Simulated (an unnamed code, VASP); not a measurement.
**MoWS4 (2H-WS2 under 2H-MoS2, AC): VASP beside the unnamed code**

Aim: how closely do two programs agree when they are given the same cell, functional and k mesh? Of the first pair: The structure shown is the start of the unnamed-code relaxation below; VASP solves that cell, so the two are compared at the walk's first step.

Program: the unnamed code. Level of theory: plane waves, with VASP 6.6.1 beside it; PBE with D3(BJ). Results are calculated unless marked as measured.

### Step 1. Set-up

The cell holds 6 atoms: 4 S, 1 W and 1 Mo. Its edges and angles: a = 3.180 Å, b = 3.180 Å, c = 50.438 Å, α = 90.0°, β = 90.0°, γ = 120.0°. Vacuum lies along c.

### Step 2. The unnamed code: relaxation, PBE with D3(BJ)

The unnamed code runs on its default PAW (the set named soft_2) files.

The two programs are compared at the cell with which this relaxation starts, whose forces are those of its first step.

The input, input.yaml:

```yaml
crystal:
  lattice:
    - [3.18, 0.0, 0.0]
    - [-1.59, 2.753960784, 0.0]
    - [0.0, 0.0, 50.4382179688]
  atoms:
    - { symbol: S, position: [0.3333333333, 0.6666666667, 0.4034638974] }
    - { symbol: W, position: [0.0, 0.0, 0.4379181304] }
    - { symbol: S, position: [0.3333333333, 0.6666666667, 0.4723723635] }
    - { symbol: S, position: [0.0, 0.0, 0.5318510707] }
    - { symbol: Mo, position: [0.6666666667, 0.3333333333, 0.5641935867] }
    - { symbol: S, position: [0.0, 0.0, 0.5965361026] }
  periodic: [true, true, false]
kpoints:
  mp_grid: { grid: [12, 12, 1] }
hamiltonian:
  xc: pbe
  dispersion: d3bj
scf:
  occupations: { method: fermi_dirac, width: 0.05 }
  convergence: { dr2_threshold: 1.0e-09 }
relax:
  f_tol: 0.004
  max_steps: 90
  cell: {}
output:
  write_potential: true
  write_density: true
  volumetric_format: npy
```

On the command line:

```
dft run input.yaml --threads 8 --pin off --max-ram 12288MiB --backend cpu --events-out ev --progress --plain --runs-dir out
```

Numbers of over 12 decimals in the logs are rounded to 6 here.

What it wrote:

```text
Warning: relax.cell: scf.convergence.dr2_threshold = 1e-9 eV is looser than the 1.54005194372e-10 eV advised for a relaxation that steers and ends on the stress (1e-10 eV for each atom of the cell: 6, times the square of relax.cell.stress_2d_tol = 0.05 N/m over 19.7 Å (the atoms' height at the walk's start and 5 Å past either face), 2.533e-2 GPa, over a crystal's default 0.05). What an SCF threshold leaves in a stress goes as its square root, and in the free energy as the threshold itself, and one threshold admits the most on a small cell: [figures from the program's tests cut] Set scf.convergence.dr2_threshold to 1.54005194372e-10 eV or tighter. [rest of the remark cut]
Engine: dft, aarch64-unknown-linux-gnu
Pseudopotentials: kind: paw
Pseudopotential: S, paw, valence charge 6, recommended cutoff 420 eV (normal), S.paw
Pseudopotential: W, paw, valence charge 14, recommended cutoff 420 eV (normal), W.paw
Pseudopotential: Mo, paw, valence charge 14, recommended cutoff 420 eV (normal), Mo.paw
Functional definition: PBE
  parameter kappa = 0.804
  parameter beta = 0.066725
  exchange = pbe_x(kappa = kappa, mu = beta*pi^2/3)
  correlation = pbe_c(beta = beta)
Crystal: 6 atoms, lattice volume = 441.718 Å³
Basis set: ecut = 420 eV, 8677 PW (Γ), exchange–correlation on 48×48×720 points (8 copies of the dense FFT grid, shifted against one another)
Bands: 32, of which v1, the nominal top of the filled ones, is band 26 counted from 1 (25 counted from 0)
Symmetry: 6 space group operations
Space group: P3m1 (ITA 156), of the structure as read, at distance tolerance 7.6e-5 Å
k-points: 19 of 144 (time reversal used)
Non-local potential: S, projectors of the file, l = 0: 2, l = 1: 2, l = 2: 2
Non-local potential: W, projectors of the file, l = 0: 3, l = 1: 2, l = 2: 2, l = 3: 1
Non-local potential: Mo, projectors of the file, l = 0: 3, l = 1: 2, l = 2: 2, l = 3: 1
PAW form: soft (Blöchl's): semilocal exchange-correlation on the pseudo side does not see the compensation charge
PAW one-centre angular grid: S, 110 points (default); XC on 64 Gauss nodes
PAW one-centre angular grid: W, 590 points (default); XC on 64 Gauss nodes
PAW one-centre angular grid: Mo, 590 points (default); XC on 64 Gauss nodes
Initial density: superposition of atomic densities (neutral atoms: chi_scale 0, normalization atom), corrected by the library's trained network
Initial wavefunctions: pseudopotential atomic-orbital guess
Functional: x = pbe(κ = 0.804, μ = 0.219515), c = pbe(β = 0.066725)
SCF iter   1: F=—  HF=-18955.784257 eV  |F-HF|=—  |Δ(HF+E_count)|=         —  Δρ=2.82e-3  dr2=1.06e-1  ethr=1.77e-3  ⟨swp⟩=15.0  Hψ=4711  notcnv=0
preconditioner: auto → Resta (q_TF=auto, 1.910 Å⁻¹)  ε∞=3.0  [insulator: Δε(μ)=1.257 eV  Ē_g=7.574 eV  σ=0.050 eV  W_gap=1.00  n_scr=30 (ndim 8)  ℏωp=10.6 eV  f_vac=0.732  D(μ)=0.00/eV (n_scr^D=0)  ε∞_Penn≈3.0  vacuum switching on, ρ_ref=4.2e-3 e/Å³]
SCF iter   2: F=—  HF=-18955.802444 eV  |F-HF|=—  |Δ(HF+E_count)|=   1.82e-2  Δρ=2.50e-3  dr2=1.93e-1  ethr=2.03e-4  ⟨swp⟩=4.2  Hψ=1400  notcnv=0  defer=16
SCF iter   3: F=—  HF=-18955.787581 eV  |F-HF|=—  |Δ(HF+E_count)|=   1.49e-2  Δρ=1.38e-3  dr2=3.33e-3  ethr=2.03e-4  ⟨swp⟩=3.2  Hψ=948  notcnv=0  defer=16
SCF iter   4: F=—  HF=-18955.792769 eV  |F-HF|=—  |Δ(HF+E_count)|=   5.19e-3  Δρ=5.70e-4  dr2=5.61e-3  ethr=6.41e-6  ⟨swp⟩=3.4  Hψ=1506  notcnv=0  defer=16
SCF iter   5: F=—  HF=-18955.792257 eV  |F-HF|=—  |Δ(HF+E_count)|=   5.12e-4  Δρ=1.42e-4  dr2=3.13e-4  ethr=6.41e-6  ⟨swp⟩=2.8  Hψ=944  notcnv=0  defer=15
SCF iter   6: F=—  HF=-18955.792267 eV  |F-HF|=—  |Δ(HF+E_count)|=   1.00e-5  Δρ=7.80e-5  dr2=1.52e-4  ethr=6.02e-7  ⟨swp⟩=3.5  Hψ=1291  notcnv=0  defer=15
SCF iter   7: F=—  HF=-18955.792256 eV  |F-HF|=—  |Δ(HF+E_count)|=   1.12e-5  Δρ=3.21e-5  dr2=1.99e-5  ethr=2.93e-7  ⟨swp⟩=3.0  Hψ=980  notcnv=0  defer=15
SCF iter   8: F=—  HF=-18955.792273 eV  |F-HF|=—  |Δ(HF+E_count)|=   1.67e-5  Δρ=1.45e-5  dr2=2.92e-6  ethr=3.82e-8  ⟨swp⟩=2.4  Hψ=946  notcnv=0  defer=14
SCF iter   9: F=—  HF=-18955.792140 eV  |F-HF|=—  |Δ(HF+E_count)|=   1.33e-4  Δρ=1.04e-5  dr2=1.40e-6  ethr=5.61e-9  ⟨swp⟩=3.4  Hψ=1231  notcnv=0  defer=14
SCF iter  10: F=—  HF=-18955.792140 eV  |F-HF|=—  |Δ(HF+E_count)|=   3.25e-8  Δρ=2.70e-6  dr2=6.33e-8  ethr=2.69e-9  ⟨swp⟩=2.8  Hψ=965  notcnv=0  defer=14
[...]
SCF iter   6: F=—  HF=-18956.401641 eV  |F-HF|=—  |Δ(HF+E_count)|=   2.99e-9  Δρ=9.64e-7  dr2=1.47e-8  ethr=6.89e-11  ⟨swp⟩=3.3  Hψ=1346  notcnv=0
SCF iter   7: F=—  HF=-18956.401641 eV  |F-HF|=—  |Δ(HF+E_count)|=  5.78e-10  Δρ=4.83e-7  dr2=3.43e-9  ethr=2.82e-11  ⟨swp⟩=2.7  Hψ=941  notcnv=0
SCF iter   8: F=-18956.401641 eV  HF=-18956.401641 eV  |F-HF|=2.55e-11  |Δ(HF+E_count)|=  4.51e-10  Δρ=2.24e-7  dr2=2.95e-10  ethr=1.92e-12  ⟨swp⟩=12.7  Hψ=5214  notcnv=0
SCF 5 converged in 8 iterations: F = -18956.401641 eV  dr2 = 2.95e-10
relax step   5: F+E_penalty+E_count = -18956.40164093 eV  Δ(F+E_penalty+E_count) = -3.864e-5 eV  max|allowed force component| = 9.852e-4 eV/Å  Δτ_max = 0.0011 Å  P = +0.015 N/m  Ω = 435.032 Å³  energy of the carried Pulay correction = +2.081e-4 eV  fix = [c, alpha, beta]  reactions: c +0.000 N/m  (8 SCF iters, accepted)
Initial wavefunctions: pseudopotential atomic-orbital guess (no wavefunctions were taken with the density)
iter 1 solved again at ethr=1.28e-7 eV; its pass at ethr=3.10e-3 eV (dr2=6.63e-5 eV) is discarded
SCF iter   1: F=—  HF=-18956.401510 eV  |F-HF|=—  |Δ(HF+E_count)|=         —  Δρ=1.16e-5  dr2=8.59e-8  ethr=1.28e-7  ⟨swp⟩=7.2  Hψ=8317  notcnv=0
preconditioner: auto → Resta (q_TF=auto, 1.915 Å⁻¹)  ε∞=2.7  [insulator: Δε(μ)=1.199 eV  Ē_g=8.106 eV  σ=0.050 eV  W_gap=1.00  n_scr=30 (ndim 8)  ℏωp=10.7 eV  f_vac=0.743  D(μ)=0.00/eV (n_scr^D=0)  ε∞_Penn≈2.7  vacuum switching on, ρ_ref=4.8e-3 e/Å³]
SCF iter   2: F=—  HF=-18956.401415 eV  |F-HF|=—  |Δ(HF+E_count)|=   9.47e-5  Δρ=5.77e-6  dr2=2.18e-8  ethr=1.65e-10  ⟨swp⟩=5.1  Hψ=2075  notcnv=0
SCF iter   3: F=—  HF=-18956.401415 eV  |F-HF|=—  |Δ(HF+E_count)|=   1.58e-8  Δρ=1.28e-6  dr2=2.70e-8  ethr=4.19e-11  ⟨swp⟩=3.1  Hψ=1316  notcnv=0
SCF iter   4: F=—  HF=-18956.401415 eV  |F-HF|=—  |Δ(HF+E_count)|=   2.12e-9  Δρ=4.65e-7  dr2=1.70e-9  ethr=4.19e-11  ⟨swp⟩=2.5  Hψ=918  notcnv=0
SCF iter   5: F=-18956.401415 eV  HF=-18956.401415 eV  |F-HF|=2.55e-11  |Δ(HF+E_count)|=  2.69e-10  Δρ=2.18e-7  dr2=2.02e-10  ethr=1.92e-12  ⟨swp⟩=16.5  Hψ=5805  notcnv=0
SCF 6 converged in 5 iterations: F = -18956.401415 eV  dr2 = 2.02e-10
relax step   6: F+E_penalty+E_count = -18956.40141483 eV  Δ(F+E_penalty+E_count) = +2.261e-4 eV  max|allowed force component| = 1.047e-3 eV/Å  Δτ_max = 0.0000 Å  P = +0.018 N/m  Ω = 435.032 Å³  fix = [c, alpha, beta]  reactions: c +0.000 N/m  stress off target by 1.78e-2 N/m on what of the cell is left free  SCF on the basis re-selected at this cell (its energy is not comparable with the rows above)  (5 SCF iters)
basis re-selected at this cell: Δ(F+E_penalty+E_count) = +2.261e-4 eV, ΔP = +0.003 N/m vs the last step (what re-selecting the basis moved, of the pressure what is left beyond the Pulay correction that the steps carried, after the strain that the cell walked since its last selection, with what the two solves' SCF thresholds leave and, on support functions, any second-order correction that the steps lacked; it is no m [...]
WARN: The output density's exchange-correlation potential varies sharply where the density is thin. Do not read a vacuum level from v_tot or v_xc, or from such a field of the output density. On a cell that repeats whose density bears no net charge and no dipole along the vacuum's axis use v_es (v_loc + v_h of the components); under efield.dipole_correction with no amplitude use v_es + v_field, which holds any externa [...]
SCF converged after 5 iterations
Free energy (F): -18956.401415 eV
Harris-Foulkes:  -18956.401415 eV  (|F-HF|=2.55e-11)
Internal energy: -18956.401415 eV  (E = F + TS)
E sigma→0 (E₀):  -18956.401415 eV
Entropy (-TS):   -0.000000 eV (-0.000 meV/atom)
Fermi energy:    -4.735125 eV
--- Per-component energies (eV) ---
  E_band       = -1198.892316
  E_kinetic    = 1323.509838
  E_local      = -255071.904055  (includes V_loc(G=0)·N_el)
  E_nonlocal   = 256.573165
  E_hartree    = 126701.058582
  E_xc         = -841.144176
  E_vxc        = -820.681623  (∫ρ·V_xc dr)
  E_paw        = -14164.719854  (= ΣΔE_a)
  E_vpaw       = -288.504787  (= ΣTr[D̂ρ^β])
  E_aug_tail   = -0.000022  (compensation charges beyond the density's cutoff)
  E_ewald      = 122842.464817
  E_disp       = -2.239711  (pairwise vdW)
  E_smearing   = -0.000000  (= −TS)
  E_closure    = -0.000000  (closes the sum)
  Σ components = -18956.401415   (vs F -18956.401415, Δ=0.00e0)
--- Forces (eV/Å), atoms counted from 1 ---
  atom   1  S      0.00000000     0.00000000    -0.00104625
  atom   2  W      0.00000000     0.00000000     0.00003656
  atom   3  S      0.00000000    -0.00000000     0.00056170
  atom   4  S      0.00000000    -0.00000000    -0.00035849
  atom   5  Mo     0.00000000    -0.00000000     0.00020576
  atom   6  S     -0.00000000    -0.00000000     0.00060352
  max |Σ_I F_I| component: 2.81e-6 eV/Å
--- 2D stress c σ (N/m, compression-positive) ---
        0.017764      -0.000000       0.000000
       -0.000000       0.017764      -0.000000
        0.000000      -0.000000       0.000000
  P = ½ c Tr σ = 0.0178 N/m
--- Band table (eV; the first three rows and the last of 19) ---
  k-point 0: bands = [... 22 lower, -7.3143, -7.2308, -6.1085, -5.3071, -3.0613, -3.0613, -2.8297, -2.8297, ... 2 higher]
  k-point 1: bands = [... 22 lower, -7.2438, -6.8568, -6.1266, -5.4697, -3.1740, -3.0693, -2.9628, -2.9312, ... 2 higher]
  k-point 2: bands = [... 22 lower, -7.2968, -6.8071, -6.2806, -5.9710, -3.5833, -3.3250, -3.2279, -3.0959, ... 2 higher]
  k-point 18: bands = [... 22 lower, -8.2184, -8.0338, -5.8654, -5.7529, -4.1083, -3.8164, -2.8676, -2.5155, ... 2 higher]
  the weakly bound empty levels are not read free of the cell's end (no_gap_told)
--- Relaxed structure (5 steps of the walk, 5 accepted, 1 SCFs on fresh bases) ---
  F+E_penalty+E_count = -18956.40141483 eV   max|allowed force component| = 1.047e-3 eV/Å   (the final SCF, on the basis selected at the relaxed cell)
  cell:  # Å, volume = 435.0319 Å³
    - [3.155843, -8.939982534679e-19, 0]
    - [-1.577921, 2.733040, 0]
    - [0, 0, 50.4382179688]
  atoms:
    - { symbol: S, position: [0.333333, 0.666667, 0.409948] }
    - { symbol: W, position: [-7.669267075341324e-17, 2.0045693500086677e-17, 0.441209] }
    - { symbol: S, position: [0.333333, 0.666667, 0.472425] }
    - { symbol: S, position: [-9.205330394172386e-17, 2.004569350008669e-17, 0.529908] }
    - { symbol: Mo, position: [0.666667, 0.333333, 0.560890] }
    - { symbol: S, position: [-9.979548156697954e-17, 2.0045693500086686e-17, 0.591955] }
```

Wall time 25 s (8 threads of Arm Neoverse V2, shared host); peak memory 1.2 GiB.

(Continued in part 2 of 2.)

[Lines on the potential files, build, host, timing and source positions are cut from VASP's logs without a mark.]

[Logs are printed without paths, hosts, clocks, repeated set-up lines and the standing remarks that a program may print on its own settings, such as how far it seeks lower states.]

[Hosts, paths, dates, database ids (printed as entryN), source tags and the programs' standing remarks are cut or masked in the printed files.]

[VASP runs that did not converge can be left out without a line of their own.]
